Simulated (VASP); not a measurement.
A VASP calculation is set up with these files.

**KPOINTS**
```
Automatic mesh
0
Gamma
7 7 7
0 0 0
```

### INCAR
```
SYSTEM = SnF4
PREC = Accurate; ENCUT = 500; LREAL = .False.
LASPH = .True.
EDIFF = 1E-6; NELM = 100; ALGO = Normal
LMAXMIX = 4
ISMEAR = 0; SIGMA = 0.05
GGA = PE
LWAVE = .False.; LCHARG = .True.
```

File POSCAR:
```
SnF4
4.1331960
 -0.5030894274   0.5030894274   1.0000001033
  0.5030894274  -0.5030894274   1.0000001033
  0.5030894274   0.5030894274  -1.0000001033
Sn F
1 4
Cartesian
  0.0000000000   0.0000000000   2.0000002066
  0.5030894274   0.5030894274   0.5380862580
  0.5030894274   0.5030894274  -0.5380862580
  0.5030894274   0.0000000000   1.0000001033
  0.0000000000   0.5030894274   1.0000001033
```

POTCAR, in this order: Sn_d F (PBE.64 set). Program: vasp_std.

**Question.** Write an equivalent input for the unnamed code.

**Answer.** One equivalent input (not run):
Unnamed-code input:
```yaml
crystal:
  lattice:
    - [-2.0793672, 2.0793672, 4.1331964]
    - [2.0793672, -2.0793672, 4.1331964]
    - [2.0793672, 2.0793672, -4.1331964]
  atoms:
    - { symbol: Sn, position: [1.0000000, 1.0000000, 0.0000000] }
    - { symbol: F, position: [0.7690431, 0.7690431, 1.0000000] }
    - { symbol: F, position: [0.2309569, 0.2309569, 1.0000000] }
    - { symbol: F, position: [0.5000000, 1.0000000, 0.5000000] }
    - { symbol: F, position: [1.0000000, 0.5000000, 0.5000000] }
kpoints:
  mp_grid: { grid: [7, 7, 7] }
hamiltonian:
  xc: pbe
  pseudopotentials: { kind: paw }
scf:
  occupations: { method: gaussian, width: 0.05 }
  max_iter: 100
output: { forces: true, stress: true, eigenvalues: true }
```
Limits of the translation: each code has its own PAW files, so the cut-off isn't converted (ENCUT is set for VASP's; basis.ecutwfc is left out, and the unnamed code then takes the one that its files recommend); the unnamed code stops its SCF on the density residual and VASP on the energy change (EDIFF).

The structure comes from a computed database's SnF4 entry (I4/mmm); how it stands against other phases isn't given here. It was relaxed first, which changed the volume by +11 %.
